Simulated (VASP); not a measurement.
# Si (a cell with a defect) in VASP: notebook, part 2 of 2

VASP 6.6.1. The steps go on from the part before.

### Step 3. Single point, LDA

INCAR

```
PREC     = Accurate       # precision mode
ENCUT    = 520            # plane-wave cutoff, eV
EDIFF    = 1E-6           # SCF threshold, eV
ISMEAR   = -1             # smearing method
SIGMA    = 0.02           # smearing width, eV
LREAL    = Auto         
LASPH    = True           # aspherical terms in the spheres
NELM     = 60             # most SCF steps
ALGO     = Normal         # electronic algorithm
ISIF     = 2              # what is computed and relaxed
LWAVE    = False          # write WAVECAR
LCHARG   = False          # write CHGCAR
NBANDS   = 48             # bands
```

KPOINTS

```
regular mesh
0
Gamma
  2 2 2
```

POSCAR

```
Si
1.0
    0.0000000000      5.4300000000      5.4300000000
    5.4300000000      0.0000000000      5.4300000000
    5.4300000000      5.4300000000      0.0000000000
Si
17
Direct
    0.2431399632     -0.2954788214      0.0821823204
    0.0821731123      0.2816942910      0.1459116022
    0.1458287293     -0.0185727440      0.4138397790
    0.1475046041      0.2468600368      0.5180202578
   -0.1152486188      0.7389134438      0.3070718232
    0.2612523020      0.6766850829      0.4065193370
   -0.1311694291      0.6084990792      0.6754788214
   -0.1625690608      0.6021454880      1.0943922652
    0.2919613260      0.0128268877     -0.2100828729
    0.6467863720      0.0768784530     -0.2912615101
    0.5281767956      0.1804788214      0.2477163904
    0.8390147330      0.0238950276      0.3785727440
    0.3512615101      0.4306537753     -0.0294383057
    0.8583609576      0.2046224678     -0.1136464088
    0.2147237569      0.4150000000      0.7107826888
    0.5399079190      0.6828913444      0.6693738490
    0.5167127072      0.8737292818      0.2466022099
```

Potentials or basis: VASP PAW LDA potentials, release 64 (Si).

Started as:

```sh
> cat potpaw_LDA.64/Si/POTCAR > POTCAR
> mpirun -np 1 vasp_std > vasp.out
```

OUTCAR:

```text
PREC = Accurate
   ENCUT = 520
   EDIFF = 1E-6
   ISMEAR = -1
   LREAL = Auto
   LASPH = True
   NELM = 60
   ISIF = 2

 ion  position               nearest neighbor table
   1  0.243  0.705  0.082-  13 2.28   9 2.35   5 2.37   6 2.46  16 2.86
   2  0.082  0.282  0.146-   8 2.21   3 2.22  13 2.33  12 2.72  15 2.73   4 3.00
   3  0.146  0.981  0.414-   6 2.07   2 2.22  17 2.34  12 2.35   4 2.54
   4  0.148  0.247  0.518-   9 2.32   3 2.54  14 2.56  11 2.57  15 2.73   7 2.93   2 3.00
   5  0.885  0.739  0.307-  12 2.34   1 2.37   7 2.44   8 2.57  17 2.68  16 2.74  11 3.10   6 3.10

   6  0.261  0.677  0.407-   3 2.07  15 2.19   1 2.46  17 2.52   7 2.81  12 3.02   5 3.10
   7  0.869  0.608  0.675-  16 2.31  15 2.39   5 2.44  14 2.71   6 2.81  12 2.82   4 2.93   8 3.08

   8  0.837  0.602  0.094-   2 2.21  17 2.49   5 2.57   7 3.08
   9  0.292  0.013  0.790-   4 2.32   1 2.35  16 2.58  15 2.63  10 2.72  14 2.74
  10  0.647  0.077  0.709-  12 2.34   9 2.72  15 3.02
  11  0.528  0.180  0.248-  17 2.41  13 2.50  12 2.54   4 2.57  14 2.66   5 3.10
  12  0.839  0.024  0.379-   5 2.34  10 2.34   3 2.35  11 2.54   2 2.72   7 2.82   6 3.02
  13  0.351  0.431  0.971-   1 2.28   2 2.33  16 2.49  11 2.50  15 2.75
  14  0.858  0.205  0.886-   4 2.56  11 2.66   7 2.71   9 2.74
  15  0.215  0.415  0.711-   6 2.19   7 2.39   9 2.63   4 2.73   2 2.73  13 2.75  10 3.02
  16  0.540  0.683  0.669-   7 2.31  13 2.49   9 2.58   5 2.74   1 2.86  17 2.88
  17  0.517  0.874  0.247-   3 2.34  11 2.41   8 2.49   6 2.52   5 2.68  16 2.88

  LATTYP: Found a face centered cubic cell.
 ALAT       =    10.8600000000

  Lattice vectors:

 A1 = (   0.0000000000,   5.4300000000,   5.4300000000)
 A2 = (   5.4300000000,   0.0000000000,   5.4300000000)
 A3 = (   5.4300000000,   5.4300000000,   0.0000000000)

Analysis of symmetry for initial positions (statically):
=====================================================================
 Subroutine PRICEL returns:
 Original cell was already a primitive cell.

 Routine SETGRP: Setting up the symmetry group for a
 face centered cubic supercell.

 Subroutine GETGRP returns: Found  1 space group operations
 (whereof  1 operations were pure point group operations)
 out of a pool of 48 trial point group operations.

The static configuration has the point symmetry C_1 .

Analysis of symmetry for dynamics (positions and initial velocities):
=====================================================================
 Subroutine PRICEL returns:
 Original cell was already a primitive cell.

 Routine SETGRP: Setting up the symmetry group for a
 face centered cubic supercell.

 Subroutine GETGRP returns: Found  1 space group operations
 (whereof  1 operations were pure point group operations)
 out of a pool of 48 trial point group operations.

The dynamic configuration has the point symmetry C_1 .

 Subroutine INISYM returns: Found  1 space group operations
 (whereof  1 operations are pure point group operations),
 and found     1 'primitive' translations

----------------------------------------------------------------------------------------

                                     Primitive cell

  volume of cell :     320.2060

  direct lattice vectors                    reciprocal lattice vectors
[... 79 lines left out ...]
  0.500000  0.500000  0.000000      1.000000
  0.000000  0.500000  0.500000      1.000000
  0.500000  0.000000  0.500000      1.000000
   k-points           NKPTS =      8   k-points in BZ     NKDIM =      8   number of bands    NBANDS=     48
   number of dos      NEDOS =    301   number of ions     NIONS =     17
   total plane-waves  NPLWV = 216000
   dimension x,y,z NGX =    60 NGY =   60 NGZ =   60
   dimension x,y,z NGXF=   120 NGYF=  120 NGZF=  120
   ions per type =              17
   NGX,Y,Z   is equivalent  to a cutoff of  12.99, 12.99, 12.99 a.u.
   NGXF,Y,Z  is equivalent  to a cutoff of  25.98, 25.98, 25.98 a.u.
 SYSTEM =  unknown system
   PREC   = accura    normal or accurate (medium, high low for compatibility)
   ISTART =      0    job   : 0-new  1-cont  2-samecut
   ICHARG =      2    charge: 1-file 2-atom 10-const
   ISPIN  =      1    spin polarized calculation?
   LNONCOLLINEAR =      F non collinear calculations
   LSORBIT =      F    spin-orbit coupling
   LASPH  =      T    aspherical Exc in radial PAW
   ENCUT  =  520.0 eV  38.22 Ry    6.18 a.u.  14.28 14.28 14.28*2*pi/ulx,y,z
   NELM   =     60;   NELMIN=  2; NELMDL= -5     # of ELM steps
   EDIFF  = 0.1E-05   stopping-criterion for ELM
   LREAL  =      T    real-space projection
   EDIFFG = 0.1E-04   stopping-criterion for IOM
   NSW    =      0    number of steps for IOM
   IBRION =     -1    ionic relax: 0-MD 1-quasi-New 2-CG
   NFREE  =      0    steps in history (QN), initial steepest desc. (CG)
   ISIF   =      2    stress and relaxation
   ISYM   =      2    0-nonsym 1-usesym 2-fastsym
   POTIM  = 0.5000    time-step for ionic-motion
   TEBEG  =    0.0;   TEEND  =   0.0 temperature during run
   PSTRESS=    0.0 pullay stress
   NELECT =      68.0000    total number of electrons
   NUPDOWN=      -1.0000    fix difference up-down
   EMIN   =  10.00;   EMAX   =-10.00  energy-range for DOS
   EFERMI =   0.00;   METHOD = LEGACY
   ISMEAR =    -1;   SIGMA  =   0.02  broadening in eV -4-tet -1-fermi 0-gaus
   EFERMI_NEDOS =   21; number of points for ismear=-14 and -15
   IALGO  =     38    algorithm
   IMIX   =      4    mixing-type and parameters
     AMIX     =   0.40;   BMIX     =  1.00
     AMIX_MAG =   1.60;   BMIX_MAG =  1.00
  volume/ion in A,a.u.               =      18.84       127.11
  Fermi-wavevector in a.u.,A,eV,Ry     =   0.976715  1.845724 12.979587  0.953973
  Thomas-Fermi vector in A             =   2.107356
   LORBIT       =      0    0 simple, 1 ext, 2 COOP (PROOUT), +10 PAW based schemes
   GGA     = CA    functional components
   LHFCALC =     F    Hartree Fock is set to
   AEXX    =    0.0000 exact exchange contribution
   IVDW    =     0    specifies the selected vdW correction
   LEPSILON=     F    determine dielectric tensor
   LRPA    =     F    only Hartree local field effects (RPA)
 non-spin polarized calculation
  energy-cutoff  :      520.00
  volume of cell :      320.21
 maximum number of plane-waves:      8646
 NGX is ok and might be reduce to    60
   NGX = 29   NGY = 29   NGZ = 29

 number of electron      68.0000000 magnetization

 Free energy of the ion-electron system (eV)
  ---------------------------------------------------
  ext. energy  EPLUGINS =         0.00000000
  ---------------------------------------------------
  free energy    TOTEN  =       -89.56700797 eV

  energy without entropy =      -89.54901123  energy(sigma->0) =      -89.55800960

 E-fermi :   6.5279     XC(G=0):  -9.9532

 val. band max:        6.5119768421   @ k =   0.0000   0.0000   0.5000
 cond. band min:       6.5457296816   @ k =   0.0000   0.5000   0.0000
 fundamental gap:      0.0337528395
 Fermi energy:         6.5278603740

 k-point     1 :       0.0000    0.0000    0.0000
  band No.  band energies     occupation
      1      -6.4757      2.00000
      2      -4.2044      2.00000
      3      -3.8322      2.00000
      4      -3.6632      2.00000
      5      -3.1703      2.00000
      6      -3.1116      2.00000
[... 381 lines left out ...]
     45       9.3344      0.00000
     46       9.5500      0.00000
 [bands above 46 left out]

------------------------ aborting loop because EDIFF is reached ----------------------------------------

  FORCE on cell =-STRESS in cart. coord.  units (eV):
  Direction    XX          YY          ZZ          XY          YZ          ZX
  --------------------------------------------------------------------------------------
  -------------------------------------------------------------------------------------
  Total       -1.3351308     -2.1459611     -1.3813836     -4.2061540     -3.8234080      2.1983924
  in kB       -6.6804374    -10.7374941     -6.9118671    -21.0458404    -19.1307389     10.9998385
  external PRESSURE =      -8.1099329 kB  Pullay stress =       0.0000000 kB

 VOLUME and BASIS-vectors are now :
 -----------------------------------------------------------------------------
  energy-cutoff  :      520.00
  volume of cell :      320.21
      direct lattice vectors                 reciprocal lattice vectors
     0.000000000  5.430000000  5.430000000    -0.092081031  0.092081031  0.092081031
     5.430000000  0.000000000  5.430000000     0.092081031 -0.092081031  0.092081031
     5.430000000  5.430000000  0.000000000     0.092081031  0.092081031 -0.092081031

 POSITION                                       TOTAL-FORCE (eV/Angst)
 -----------------------------------------------------------------------------------
      4.27180      1.76650      5.14580         1.118988      0.373424      0.221132
      2.32190      1.23850      1.97580        -0.999555     -0.541487      0.083085
      7.57630      3.03900      6.12100         3.834891      0.206287      1.292481
      4.15330      3.61380      2.14140        -0.140760     -0.646757      0.187567
      5.67970      6.47160      8.81650        -0.717659     -0.147559     -0.481201
      5.88180      3.62600      5.09300        -3.719314     -0.102734     -0.353300
[... 9 lines left out ...]
      7.34280      6.56640      6.63980         0.363991     -0.818747     -0.445430
      6.08340      4.14480      7.55010        -0.747810      1.064073      0.424162
 -----------------------------------------------------------------------------------
    total drift:                                0.000776     -0.005467     -0.003842

  FREE ENERGIE OF THE ION-ELECTRON SYSTEM (eV)
  ---------------------------------------------------
  free  energy   TOTEN  =       -89.5670079678 eV

  energy  without entropy=      -89.5490112259  energy(sigma->0) =      -89.55800960
```

Run time: 2.7 min. Hardware: 1 thread of Intel Xeon Platinum 8375C at 2.90GHz (Ice Lake), shared host; peak memory 0.37 GiB.

Results:

```
Free energy            : -89.5670 eV
Pressure               : -0.8 GPa
Largest force          : 4.052 eV/Å
Band gap on the k mesh : zero (band 34 reaches 6.55 eV, above the bottom of band 35 at 6.50 eV)
```

Forces on the atoms (eV/Å):
```
Si   1.119  0.373  0.221
Si  -1.000 -0.541  0.083
Si   3.835  0.206  1.292
Si  -0.141 -0.647  0.188
Si  -0.718 -0.148 -0.481
Si  -3.719 -0.103 -0.353
Si   0.194  0.490 -0.569
Si   1.126 -1.437  0.909
Si  -0.296  0.945  0.447
Si   0.545  0.366 -0.893
Si  -0.146 -0.021  0.198
Si   0.514 -1.369 -0.288
Si  -1.147  0.244  0.752
Si   0.205 -0.403  0.240
Si   0.012  1.798 -1.724
Si   0.364 -0.819 -0.445
Si  -0.748  1.064  0.424
```

Levels at points of the mesh, in eV from the Fermi level:
| k point | band 30 | band 31 | band 32 | band 33 | band 34 | band 35 | band 36 | band 37 | band 38 | band 39 |
| --- | --- | --- | --- | --- | --- | --- | --- | --- | --- | --- |
| (0.00, 0.00, 0.00) | -0.75 | -0.58 | -0.53 | -0.20 | -0.13 | -0.02 | 0.32 | 0.43 | 0.53 | 0.76 |
| (0.50, 0.00, 0.00) | -1.18 | -0.66 | -0.28 | -0.15 | -0.03 | 0.36 | 0.57 | 0.71 | 1.09 | 1.32 |
| (0.00, 0.50, 0.00) | -1.11 | -0.87 | -0.55 | -0.33 | -0.19 | 0.02 | 0.43 | 0.73 | 0.87 | 1.26 |
| (0.00, 0.00, 0.50) | -1.15 | -0.90 | -0.75 | -0.50 | -0.02 | 0.25 | 0.38 | 0.76 | 1.13 | 1.28 |
| (0.50, 0.50, 0.50) | -1.36 | -1.07 | -0.92 | -0.66 | 0.02 | 0.11 | 0.46 | 0.89 | 1.11 | 1.30 |
| (0.50, 0.50, 0.00) | -1.08 | -0.68 | -0.51 | -0.17 | -0.11 | 0.18 | 0.31 | 0.49 | 0.77 | 1.17 |
| (0.00, 0.50, 0.50) | -1.08 | -0.94 | -0.63 | -0.39 | -0.07 | 0.07 | 0.30 | 0.52 | 0.59 | 1.13 |
| (0.50, 0.00, 0.50) | -1.05 | -0.98 | -0.94 | -0.66 | -0.33 | 0.04 | 0.33 | 0.65 | 0.77 | 1.44 |

Caveat: the k points lie up to 0.50 Å⁻¹ apart.

### Step 4. Single point, LDA

INCAR

```
PREC = Accurate
ENCUT = 520
EDIFF = 1E-7
ISMEAR = -1
SIGMA = 0.02
LREAL = Auto
LASPH = True
NELM = 100
ALGO = Normal
ISIF = 2
LWAVE = False
LCHARG = False
GGA = CA
NBANDS = 48
```

KPOINTS

```
Automatic mesh
0
Gamma
  2 2 2
```

POSCAR

```
Si
1.0
    0.0000000000      5.4300000000      5.4300000000
    5.4300000000      0.0000000000      5.4300000000
    5.4300000000      5.4300000000      0.0000000000
Si
17
Direct
    0.3609760589     -0.2937937385      0.1143278085
    0.0616482505      0.3523296501      0.1060497238
    0.2114456722     -0.2097329650      0.5534162063
    0.1957918969      0.4738213628      0.3080018416
   -0.1117863720      0.7272928177      0.4400736648
    0.5157182320      0.3943922652      0.5039502762
   -0.1603314917      0.6487845304      0.7870165746
   -0.3529834254      0.6717679558      1.1363351750
    0.1277624309     -0.0755156538     -0.1904511971
    0.4635543278      0.0247697974     -0.2181215470
    0.5504511971      0.1824585635      0.3410036832
    0.9646961326      0.0363167587      0.2247513812
    0.5296869245      0.3915653775     -0.1863167587
    0.8266114180      0.1958011050     -0.0702578269
    0.1496132597      0.3353038674      0.7647513812
    0.5054511971      0.8238858195      0.5562430939
    0.4195488029      1.0622559853      0.0812615101
```

Started as:

```sh
> cat potpaw_LDA.64/Si/POTCAR > POTCAR
> mpirun -np 1 vasp_std > vasp.out
```

Wall time 2.9 min (1 thread of Intel Xeon Platinum 8375C at 2.90GHz (Ice Lake), shared host); peak memory 0.37 GiB.

It converged, with:

```yaml
Free_energy: -91.2638 eV
Pressure: -3.2 GPa
Largest_force: 2.579 eV/Å
Band_gap_on_the_k_mesh: zero (band 34 reaches 6.73 eV, above the bottom of band 35 at 6.56 eV)
```

Forces in eV/Å, atoms in the order of the input:
```
Si   0.561 -2.454  0.271
Si   0.160  0.612 -0.199
Si  -0.907 -0.209 -0.275
Si  -1.287  0.625 -2.146
Si   0.239 -0.657 -0.649
Si   0.862 -0.242  0.303
Si   0.280  0.156  0.269
Si   0.125  2.159  1.311
Si   0.354  0.780  0.256
Si  -1.579 -0.575 -0.371
Si  -0.516 -0.294 -0.367
Si   0.254 -0.450  1.007
Si   0.227 -0.512 -0.342
Si   0.475  0.623  0.460
Si  -0.031 -0.484 -0.234
Si  -0.259 -0.130  0.250
Si   1.041  1.051  0.458
```

Stress tensor (GPa, compression positive):
```
-4.14  0.79 -0.71
 0.79 -2.66  1.34
-0.71  1.34 -2.72
```

Levels at points of the mesh, in eV from the Fermi level:
```
           k point  band 32  band 33  band 34  band 35  band 36  band 37
(0.00, 0.00, 0.00)    -0.50    -0.33    -0.01     0.02     0.30     0.47
(0.50, 0.00, 0.00)    -0.87    -0.01     0.16     0.42     0.58     0.86
(0.00, 0.50, 0.00)    -0.98    -0.63    -0.17    -0.01     0.76     0.98
(0.00, 0.00, 0.50)    -0.94    -0.75    -0.47     0.16     0.25     0.96
(0.50, 0.50, 0.50)    -1.02    -0.77    -0.30     0.02     0.46     0.71
(0.50, 0.50, 0.00)    -0.91    -0.78    -0.09     0.21     0.41     0.55
(0.00, 0.50, 0.50)    -0.69    -0.45    -0.23     0.00     0.20     0.66
(0.50, 0.00, 0.50)    -0.75    -0.43    -0.23     0.25     0.70     1.09
```

Caveat: the k points lie up to 0.50 Å⁻¹ apart.
